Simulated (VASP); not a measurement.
# HfTaN3 (R-3) in VASP: further runs

One crystal, HfTaN3, is run at these levels: PBE; tasks: relaxation of cell and atoms.

All numbers are computed with VASP 6.6.1; they aren't measurements. Logs are shortened: lines on timing, memory, paths and dates and some standing lists are left out, and cuts for length are marked.

## 1. The crystal as given

The structure is trigonal, space group R-3 (No. 148). Conventional cell: a = 5.386 Å, b = 5.386 Å, c = 14.586 Å, α = 90.00°, β = 90.00°, γ = 120.00°. Hf (site symmetry 3) is surrounded by 6 N at 2.14 to 2.27 Å. Ta (site symmetry 3) is surrounded by 6 N at 2.00 to 2.26 Å. N (site symmetry 1) is surrounded by 2 Ta at 2.00 to 2.26 Å and 2 Hf at 2.14 to 2.27 Å.

The cell was built by a generator and needn't be a form met in nature.

## 2. Relaxation of cell and atoms, PBE

The input, INCAR:

```
PREC = Accurate ; ENCUT = 520
EDIFF = 1E-6 ; ISMEAR = 0
SIGMA = 0.03 ; LREAL = False
LASPH = True ; NELM = 120
ALGO = Normal ; ISIF = 3
LWAVE = False ; LCHARG = False
GGA = PE ; IBRION = 2
NSW = 90 ; EDIFFG = -0.01
KPAR = 4
```

The input, KPOINTS:

```
regular mesh
0
Gamma
  6 6 6
```

The input, POSCAR:

```
HfTaN3
1.0
    2.6929106200      1.5547526700      4.8620000100
   -2.6929106200      1.5547526700      4.8620000100
    0.0000000000     -3.1095053400      4.8620000100
Hf Ta N
2 2 6
Direct
    0.6432888600      0.6432888600      0.6432888600
    0.3567111400      0.3567111400      0.3567111400
    0.8576725200      0.8576725200      0.8576725200
    0.1423274800      0.1423274800      0.1423274800
    0.9534261700      0.5616697700      0.2323354400
    0.2323354400      0.9534261700      0.5616697700
    0.5616697700      0.2323354400      0.9534261700
    0.0465738300      0.4383302300      0.7676645600
    0.7676645600      0.0465738300      0.4383302300
    0.4383302300      0.7676645600      0.0465738300
```

Potentials or basis: VASP PAW PBE potentials, release 64 (Hf_pv, Ta_pv, N).

Launch:

```bash
> cat potpaw_PBE.64/Hf_pv/POTCAR potpaw_PBE.64/Ta_pv/POTCAR potpaw_PBE.64/N/POTCAR > POTCAR
> mpirun -np 4 vasp_std > vasp.out
```

OUTCAR:

```text
PREC = Accurate
   ENCUT = 520
   EDIFF = 1E-6
   ISMEAR = 0
   LREAL = False
   LASPH = True
   NELM = 120
   ISIF = 3
   GGA = PE
   IBRION = 2
   NSW = 90
   EDIFFG = -0.01

 ion  position               nearest neighbor table
   1  0.643  0.643  0.643-   7 2.14   5 2.14   6 2.14   9 2.27  10 2.27   8 2.27   3 3.13   2 3.18
                             2 3.18   2 3.18   3 3.56   3 3.56   3 3.56
   2  0.357  0.357  0.357-  10 2.14   8 2.14   9 2.14   6 2.27   7 2.27   5 2.27   4 3.13   1 3.18
                             1 3.18   1 3.18   4 3.56   4 3.56   4 3.56
   3  0.858  0.858  0.858-   6 2.00   5 2.00   7 2.00   9 2.26  10 2.26   8 2.26   1 3.13   4 3.19
                             4 3.19   4 3.19   1 3.56   1 3.56   1 3.56
   4  0.142  0.142  0.142-   9 2.00   8 2.00  10 2.00   6 2.26   7 2.26   5 2.26   2 3.13   3 3.19
                             3 3.19   3 3.19   2 3.56   2 3.56   2 3.56
   5  0.953  0.562  0.232-   3 2.00   1 2.14   4 2.26   2 2.27
   6  0.232  0.953  0.562-   3 2.00   1 2.14   4 2.26   2 2.27
   7  0.562  0.232  0.953-   3 2.00   1 2.14   4 2.26   2 2.27
   8  0.047  0.438  0.768-   4 2.00   2 2.14   3 2.26   1 2.27
   9  0.768  0.047  0.438-   4 2.00   2 2.14   3 2.26   1 2.27
  10  0.438  0.768  0.047-   4 2.00   2 2.14   3 2.26   1 2.27

  LATTYP: Found a trigonal (rhomboedric) cell.
 ALAT       =     5.7713141978
 COS(alpha) =     0.5645638953

  Lattice vectors:

 A1 = (   2.6929106200,   1.5547526700,   4.8620000100)
 A2 = (  -2.6929106200,   1.5547526700,   4.8620000100)
 A3 = (   0.0000000000,  -3.1095053400,   4.8620000100)

Analysis of symmetry for initial positions (statically):
=====================================================================
 Subroutine PRICEL returns:
 Original cell was already a primitive cell.

 Routine SETGRP: Setting up the symmetry group for a
 trigonal (rhombohedral) supercell.

 Subroutine GETGRP returns: Found  6 space group operations
 (whereof  6 operations were pure point group operations)
 out of a pool of 12 trial point group operations.

The static configuration has the point symmetry S_6 .

Analysis of symmetry for dynamics (positions and initial velocities):
=====================================================================
 Subroutine PRICEL returns:
 Original cell was already a primitive cell.

 Routine SETGRP: Setting up the symmetry group for a
 trigonal (rhombohedral) supercell.

 Subroutine GETGRP returns: Found  6 space group operations
 (whereof  6 operations were pure point group operations)
 out of a pool of 12 trial point group operations.

The dynamic configuration has the point symmetry S_6 .

 Subroutine INISYM returns: Found  6 space group operations
 (whereof  6 operations are pure point group operations),
 and found     1 'primitive' translations

----------------------------------------------------------------------------------------

                                     Primitive cell

  volume of cell :     122.1376

  direct lattice vectors                    reciprocal lattice vectors
     2.692910620  1.554752670  4.862000010     0.185672705  0.107198186  0.068558892
    -2.692910620  1.554752670  4.862000010    -0.185672705  0.107198186  0.068558892
     0.000000000 -3.109505340  4.862000010     0.000000000 -0.214396373  0.068558892

  length of vectors
     5.771314198  5.771314198  5.771314197     0.225091373  0.225091373  0.225091373

  position of ions in fractional coordinates (direct lattice)
     0.643288860  0.643288860  0.643288860
     0.356711140  0.356711140  0.356711140
     0.857672520  0.857672520  0.857672520
     0.142327480  0.142327480  0.142327480
     0.953426170  0.561669770  0.232335440
     0.232335440  0.953426170  0.561669770
     0.561669770  0.232335440  0.953426170
     0.046573830  0.438330230  0.767664560
     0.767664560  0.046573830  0.438330230
     0.438330230  0.767664560  0.046573830

  ion indices of the primitive-cell ions
   primitive index   ion index
                 1           1
                 2           2
                 3           3
                 4           4
                 5           5
                 6           6
                 7           7
                 8           8
                 9           9
                10          10

----------------------------------------------------------------------------------------

 KPOINTS: regular mesh

Automatic generation of k-mesh.
 Grid dimensions read from file:
 generate k-points for:    6    6    6

 Generating k-lattice:

  Cartesian coordinates                     Fractional coordinates (reciprocal lattice)
     0.030945451  0.017866364  0.011426482     0.166666667  0.000000000  0.000000000
    -0.030945451  0.017866364  0.011426482     0.000000000  0.166666667  0.000000000
     0.000000000 -0.035732729  0.011426482     0.000000000  0.000000000  0.166666667

  Length of vectors
     0.037515229  0.037515229  0.037515229

  Shift w.r.t. Gamma in fractional coordinates (k-lattice)
     0.000000000  0.000000000  0.000000000

 Subroutine IBZKPT returns following result:
 ===========================================

 Found     40 irreducible k-points:

 Following reciprocal coordinates:
            Coordinates               Weight
  0.000000  0.000000  0.000000      1.000000
  0.166667 -0.000000 -0.000000      6.000000
  0.333333 -0.000000 -0.000000      6.000000
  0.500000 -0.000000  0.000000      3.000000
  0.166667  0.166667 -0.000000      6.000000
  0.333333  0.166667 -0.000000      6.000000
[... 16 lines left out ...]
  0.333333  0.333333  0.166667      6.000000
  0.500000  0.333333  0.166667      6.000000
 [... further k-points ...]
   k-points           NKPTS =     40   k-points in BZ     NKDIM =     40   number of bands    NBANDS=     43
   number of dos      NEDOS =    301   number of ions     NIONS =     10
   total plane-waves  NPLWV = 110592
   dimension x,y,z NGX =    48 NGY =   48 NGZ =   48
   dimension x,y,z NGXF=    96 NGYF=   96 NGZF=   96
   ions per type =               2   2   6
   NGX,Y,Z   is equivalent  to a cutoff of  13.83, 13.83, 13.83 a.u.
   NGXF,Y,Z  is equivalent  to a cutoff of  27.65, 27.65, 27.65 a.u.
 SYSTEM =  unknown system
   PREC   = accura    normal or accurate (medium, high low for compatibility)
   ISTART =      0    job   : 0-new  1-cont  2-samecut
   ICHARG =      2    charge: 1-file 2-atom 10-const
   ISPIN  =      1    spin polarized calculation?
   LNONCOLLINEAR =      F non collinear calculations
   LSORBIT =      F    spin-orbit coupling
   LASPH  =      T    aspherical Exc in radial PAW
   ENCUT  =  520.0 eV  38.22 Ry    6.18 a.u.  10.73 10.73 10.73*2*pi/ulx,y,z
   NELM   =    120;   NELMIN=  2; NELMDL= -5     # of ELM steps
   EDIFF  = 0.1E-05   stopping-criterion for ELM
   LREAL  =      F    real-space projection
   EDIFFG = -.1E-01   stopping-criterion for IOM
   NSW    =     90    number of steps for IOM
   IBRION =      2    ionic relax: 0-MD 1-quasi-New 2-CG
   NFREE  =      1    steps in history (QN), initial steepest desc. (CG)
   ISIF   =      3    stress and relaxation
   ISYM   =      2    0-nonsym 1-usesym 2-fastsym
   POTIM  = 0.5000    time-step for ionic-motion
   TEBEG  =    0.0;   TEEND  =   0.0 temperature during run
   PSTRESS=    0.0 pullay stress
   NELECT =      72.0000    total number of electrons
   NUPDOWN=      -1.0000    fix difference up-down
   EMIN   =  10.00;   EMAX   =-10.00  energy-range for DOS
   EFERMI =   0.00;   METHOD = LEGACY
   ISMEAR =     0;   SIGMA  =   0.03  broadening in eV -4-tet -1-fermi 0-gaus
   EFERMI_NEDOS =   21; number of points for ismear=-14 and -15
   IALGO  =     38    algorithm
   IMIX   =      4    mixing-type and parameters
     AMIX     =   0.40;   BMIX     =  1.00
     AMIX_MAG =   1.60;   BMIX_MAG =  1.00
  volume/ion in A,a.u.               =      12.21        82.42
  Fermi-wavevector in a.u.,A,eV,Ry     =   1.372680  2.593988 25.636768  1.884249
  Thomas-Fermi vector in A             =   2.498265
   LORBIT       =      0    0 simple, 1 ext, 2 COOP (PROOUT), +10 PAW based schemes
   GGA     = PE    functional components
   LHFCALC =     F    Hartree Fock is set to
   AEXX    =    0.0000 exact exchange contribution
   IVDW    =     0    specifies the selected vdW correction
   LEPSILON=     F    determine dielectric tensor
   LRPA    =     F    only Hartree local field effects (RPA)
 conjugate gradient relaxation of ions
 non-spin polarized calculation
 Gauss-broadening in eV      SIGMA  =   0.03
  energy-cutoff  :      520.00
  volume of cell :      122.14
 maximum number of plane-waves:      3300
 NGX is ok and might be reduce to    48
   NGX = 21   NGY = 21   NGZ = 21

--------------------------------------- Ionic step        1  -------------------------------------------

 number of electron      72.0000001 magnetization

 Free energy of the ion-electron system (eV)
  ---------------------------------------------------
  ext. energy  EPLUGINS =         0.00000000
  ---------------------------------------------------
  free energy    TOTEN  =      -106.41300119 eV

  energy without entropy =     -106.41300119  energy(sigma->0) =     -106.41300119

------------------------ aborting loop because EDIFF is reached ----------------------------------------

  FORCE on cell =-STRESS in cart. coord.  units (eV):
  Direction    XX          YY          ZZ          XY          YZ          ZX
  --------------------------------------------------------------------------------------
  -------------------------------------------------------------------------------------
  Total       -0.2575196     -0.2575196     -0.1764502      0.0000010      0.0000000      0.0000000
  in kB       -3.3780914     -3.3780914     -2.3146392      0.0000136      0.0000000      0.0000000
  external PRESSURE =      -3.0236073 kB  Pullay stress =       0.0000000 kB
[... 293 lines left out ...]
  energy  without entropy=     -106.4145555258  energy(sigma->0) =     -106.41455553

--------------------------------------- Ionic step        8  -------------------------------------------

 number of electron      72.0000003 magnetization

 Free energy of the ion-electron system (eV)
  ---------------------------------------------------
  ext. energy  EPLUGINS =         0.00000000
  ---------------------------------------------------
  free energy    TOTEN  =      -106.41460598 eV

  energy without entropy =     -106.41460598  energy(sigma->0) =     -106.41460598

 E-fermi :   4.5105     XC(G=0): -11.7892

 val. band max:        4.3722449057   @ k =   0.5000  -0.0000   0.0000
 cond. band min:       6.1894575099   @ k =  -0.3333   0.1667   0.0000
 fundamental gap:      1.8172126042
 Fermi energy:         4.5105039328

 k-point     1 :       0.0000    0.0000    0.0000
  band No.  band energies     occupation
      1     -29.9681      2.00000
      2     -29.9681      2.00000
      3     -29.8567      2.00000
      4     -29.8083      2.00000
      5     -29.7478      2.00000
      6     -29.7478      2.00000
[... 1093 lines left out ...]
     42       8.8066      0.00000
     43       8.9169      0.00000

 [... further k-points ...]
[... 5 lines left out ...]
  --------------------------------------------------------------------------------------
  -------------------------------------------------------------------------------------
  Total       -0.0187242     -0.0187242     -0.0025389      0.0000010      0.0000000      0.0000000
  in kB       -0.2459991     -0.2459991     -0.0333563      0.0000132      0.0000000      0.0000000
  external PRESSURE =      -0.1751182 kB  Pullay stress =       0.0000000 kB
[... 25 lines left out ...]
  FREE ENERGIE OF THE ION-ELECTRON SYSTEM (eV)
  ---------------------------------------------------
  free  energy   TOTEN  =      -106.4146059812 eV

  energy  without entropy=     -106.4146059812  energy(sigma->0) =     -106.41460598

 reached required accuracy - stopping structural energy minimisation
```

Run time: 3.7 min. Hardware: 4 MPI ranks of Intel Xeon Platinum 8559C (Emerald Rapids), shared host; peak memory 0.45 GiB.

What came out:

| Quantity | Value |
| --- | --- |
| Free energy | -106.4146 eV |
| Relaxed volume | 12.19 Å³/atom |
| Relaxed cell | a = 5.767 Å, b = 5.767 Å, c = 5.767 Å, α = 55.66°, β = 55.66°, γ = 55.66° |
| Space group after relaxing (to 0.05 Å) | R-3 (No. 148) |
| Energy gained by relaxing | 0.2 meV/atom |
| Ionic steps | 8 |
| Pressure after relaxing | 0.0 GPa |
| Largest force after relaxing | 0.007 eV/Å |
| Band gap on the k mesh | 1.82 eV, indirect (least direct gap 1.94 eV) |

Forces in eV/Å, atoms in the order of the input:
```
Hf   0.000  0.000 -0.006
Hf   0.000  0.000  0.006
Ta   0.000  0.000 -0.001
Ta   0.000  0.000  0.001
N   -0.005  0.005 -0.001
N   -0.002 -0.007 -0.001
N    0.007  0.002 -0.001
N    0.005 -0.005  0.001
N    0.002  0.007  0.001
N   -0.007 -0.002  0.001
```

The path:
| step | energy change (eV) | largest force (eV/Å) | pressure (GPa) | volume (Å³) |
| --- | --- | --- | --- | --- |
| 1 | 0.0000 | 0.0775 | -0.30 | 122.14 |
| 2 | -0.0005 | 0.0559 | 0.58 | 121.73 |
| 3 | -0.0008 | 0.0447 | 0.26 | 121.88 |
| 4 | -0.0014 | 0.0269 | -0.10 | 122.02 |
| 5 | -0.0014 | 0.0269 | -0.10 | 122.02 |
| 6 | -0.0016 | 0.0131 | 0.03 | 121.93 |
| 7 | -0.0016 | 0.0134 | 0.03 | 121.93 |
| 8 | -0.0016 | 0.0073 | -0.02 | 121.95 |

Final structure:
```
Hf Ta N
1.0
     2.69211    1.55429    4.85739
    -2.69211    1.55429    4.85739
     0.00000   -3.10858    4.85739
Hf Ta N
2 2 6
Direct
  0.64300 0.64300 0.64300
  0.35700 0.35700 0.35700
  0.85769 0.85769 0.85769
  0.14231 0.14231 0.14231
  0.95486 0.56133 0.23147
  0.23147 0.95486 0.56133
  0.56133 0.23147 0.95486
  0.04514 0.43867 0.76853
  0.76853 0.04514 0.43867
  0.43867 0.76853 0.04514
```

Levels at points of the mesh, in eV from the valence-band top:
```
           k point  band 34  band 35  band 36  band 37  band 38  band 39
(0.00, 0.00, 0.00)    -0.36    -0.18    -0.18     2.28     2.98     2.98
(0.50, 0.00, 0.00)    -0.92    -0.18     0.00     2.08     2.20     3.61
(0.50, 0.50, 0.00)    -0.48    -0.35    -0.19     2.12     2.54     2.95
(0.50, 0.50, 0.50)    -0.58    -0.58    -0.42     3.57     3.57     3.66
```

Caveat: spin-orbit coupling is left out, which moves the levels of the heavy elements.

## 3. Relaxation of cell and atoms, PBE

The input, INCAR:

```
PREC = Accurate ; ENCUT = 520
EDIFF = 1E-7 ; ISMEAR = 0
SIGMA = 0.03 ; LREAL = False
LASPH = True ; NELM = 120
ALGO = Normal ; ISIF = 3
LWAVE = False ; LCHARG = False
GGA = PE ; IBRION = 2
NSW = 60 ; EDIFFG = -0.005
POTIM = 0.3 ; KPAR = 4
```

KPOINTS is that of step 2.

The input, POSCAR:

```
HfTaN3                                  
1.0
    2.6921093852      1.5542899959      4.8573921300
   -2.6921093151      1.5542901173      4.8573921300
   -0.0000000701     -3.1085801132      4.8573921300
  Hf              Ta              N             
     2     2     6
Direct
     0.6429986733046378    0.6429986733046378    0.6429986733046378
     0.3570013266953622    0.3570013266953622    0.3570013266953622
     0.8576863627477043    0.8576863627477043    0.8576863627477043
     0.1423136372522956    0.1423136372522956    0.1423136372522956
     0.9548636858872804    0.5613272642108161    0.2314677171181256
     0.2314677171181256    0.9548636858872804    0.5613272642108161
     0.5613272642108160    0.2314677171181255    0.9548636858872807
     0.0451363141127196    0.4386727357891838    0.7685322828818744
     0.7685322828818743    0.0451363141127196    0.4386727357891839
     0.4386727357891839    0.7685322828818744    0.0451363141127195
```

Potentials or basis: VASP PAW PBE potentials, release 64 (Hf_pv, Ta_pv, N).

Launch:

```bash
> cat potpaw_PBE.64/Hf_pv/POTCAR potpaw_PBE.64/Ta_pv/POTCAR potpaw_PBE.64/N/POTCAR > POTCAR
> mpirun -np 4 vasp_std > vasp.out
```

Wall time 1.7 min (4 MPI ranks of Intel Xeon Platinum 8559C (Emerald Rapids), shared host); peak memory 0.44 GiB.

It converged, with:

| Quantity | Value |
| --- | --- |
| Free energy | -106.4145 eV |
| Relaxed volume | 12.19 Å³/atom |
| Relaxed cell | a = 5.767 Å, b = 5.767 Å, c = 5.767 Å, α = 55.65°, β = 55.65°, γ = 55.65° |
| Space group after relaxing (to 0.05 Å) | R-3 (No. 148) |
| Energy gained by relaxing | 0.0 meV/atom |
| Ionic steps | 2 |
| Pressure after relaxing | 0.0 GPa |
| Largest force after relaxing | 0.004 eV/Å |
| Band gap on the k mesh | 1.82 eV, indirect (least direct gap 1.95 eV) |

Forces on the atoms (eV/Å):
```
Hf   0.000  0.000 -0.004
Hf   0.000  0.000  0.004
Ta   0.000  0.000 -0.003
Ta   0.000  0.000  0.003
N   -0.002  0.002  0.002
N   -0.001 -0.002  0.002
N    0.002  0.001  0.002
N    0.002 -0.002 -0.002
N    0.001  0.002 -0.002
N   -0.002 -0.001 -0.002
```

Final structure:
```xyz
10
Lattice="2.6920 1.5542 4.8573 -2.6920 1.5542 4.8573 0.0000 -3.1084 4.8573" Properties=species:S:1:pos:R:3 pbc="T T T"
Hf    0.0000    0.0000    9.3696
Hf    0.0000    0.0000    5.2024
Ta    0.0000    0.0000   12.4982
Ta    0.0000    0.0000    2.0738
N     1.0592    1.6371    8.4890
N    -1.9474    0.0988    8.4890
N     0.8882   -1.7359    8.4890
N    -1.0592   -1.6371    6.0831
N     1.9474   -0.0988    6.0831
N    -0.8882    1.7359    6.0831
```

Levels at points of the mesh, in eV from the valence-band top:
```
           k point  band 33  band 34  band 35  band 36  band 37  band 38  band 39  band 40
(0.00, 0.00, 0.00)    -0.90    -0.36    -0.18    -0.18     2.28     2.99     2.99     3.97
(0.50, 0.00, 0.00)    -1.21    -0.92    -0.18     0.00     2.09     2.20     3.61     3.71
(0.50, 0.50, 0.00)    -0.86    -0.48    -0.35    -0.19     2.12     2.54     2.96     3.50
(0.50, 0.50, 0.50)    -0.71    -0.58    -0.58    -0.42     3.57     3.57     3.66     3.72
```

Caveat: spin-orbit coupling is left out, which moves the levels of the heavy elements.
